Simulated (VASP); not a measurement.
Input:

```xyz
4
Lattice="4.6392 0.0000 0.0000 -2.3196 4.0177 0.0000 0.0000 0.0000 7.5755" Properties=species:S:1:pos:R:3 pbc="T T T"
Ag     0.0000     2.6785     7.5754
Ag     2.3196     1.3392     3.7876
I      0.0000     2.6785     2.8409
I      2.3196     1.3392     6.6287
```

All values below come from r2SCAN meta-GGA, VASP's PBE PAW potentials (set 64) (plane waves; VASP 6.6.1). Numerical set-up: 400 eV cut-off, 6×6×4 Γ-centred mesh, tetrahedra with Blöchl corrections, potentials Ag I.

Unless said otherwise, spin-orbit coupling is left out, though it shifts the bands of the heavy elements here.

Give the energies of bands 8 to 21 at the high-symmetry points, in eV from the valence-band maximum.

| band | Γ | M | K | A | L | H |
|---|---|---|---|---|---|---|
| 8 | -3.98 | -3.66 | -3.68 | -4.07 | -3.78 | -3.70 |
| 9 | -3.01 | -2.99 | -3.03 | -2.96 | -2.92 | -3.02 |
| 10 | -3.01 | -2.94 | -3.03 | -2.96 | -2.92 | -3.02 |
| 11 | -2.92 | -2.90 | -3.01 | -2.96 | -2.83 | -2.78 |
| 12 | -2.92 | -2.88 | -3.01 | -2.96 | -2.83 | -2.78 |
| 13 | -2.83 | -2.64 | -2.52 | -1.60 | -2.70 | -2.67 |
| 14 | -0.69 | -2.52 | -2.52 | -1.60 | -2.70 | -2.67 |
| 15 | -0.69 | -2.11 | -2.47 | -0.35 | -1.20 | -1.86 |
| 16 | -0.06 | -1.73 | -1.47 | -0.35 | -1.20 | -1.86 |
| 17 | 0.00 | -0.99 | -1.47 | -0.35 | -1.19 | -1.09 |
| 18 | 0.00 | -0.69 | -1.26 | -0.35 | -1.19 | -1.09 |
| 19 | 1.83 | 3.77 | 4.71 | 3.10 | 3.67 | 4.38 |
| 20 | 3.09 | 3.97 | 4.91 | 3.10 | 3.67 | 4.38 |
| 21 | 6.27 | 5.13 | 4.91 | 6.03 | 5.27 | 5.98 |

The gap is direct, 1.83 eV, from the valence maximum at Γ to the conduction minimum at Γ.

The structure was generated: AgI was put into the wurtzite type (P6_3mc), which need not be its known phase. It was relaxed first.
